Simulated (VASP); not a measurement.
Calculation: PBE GGA, VASP's PBE PAW potentials (set 64) (plane waves; VASP).

Input for VASP

INCAR:
```
SYSTEM = Au
PREC = Accurate
ENCUT = 400
EDIFF = 1E-6
NELM = 100
ALGO = Normal
LREAL = .FALSE.
LASPH = .TRUE.
ISMEAR = 0
SIGMA = 0.05
GGA = PE
LMAXMIX = 6
LWAVE = .FALSE.
LCHARG = .FALSE.
ISIF = 2
NELECT = 11.5
```

### KPOINTS
```
Automatic mesh
0
Gamma
14 14 14
0 0 0
```

POSCAR:
```
Au
1.0
  0.0000000000   2.0117210000   2.0214100000
  2.0709820000   0.0000000000   2.0214100000
  2.0709820000   2.0117210000   0.0000000000
Au
1
Direct
  0.0000000000   0.0000000000   0.0000000000
```

POTCAR, in this order: Au (PBE.64 set). Program: vasp_std.

Question: What will the output report for the number of irreducible k-points (NKPTS), number of bands (NBANDS), largest plane-wave count, number of space-group operations, FFT grid (NGX, NGY, NGZ)?

Answer: 
```
Property                                      Result
--------------------------------------  ------------
number of irreducible k-points (NKPTS)           428
number of bands (NBANDS)                          10
largest plane-wave count                         318
number of space-group operations                   8
FFT grid (NGX, NGY, NGZ)                20 × 20 × 20
```

The compound is Au in the fcc structure. The cell was not relaxed at this level: it is strained from cubic to face-centred orthorhombic (Fmmm), and it carries half an extra electron. The run is one of a series of settings (ISMEAR = 0, NELECT = 11.5, SIGMA = 0.05 against the base run), some of them coarse on purpose.
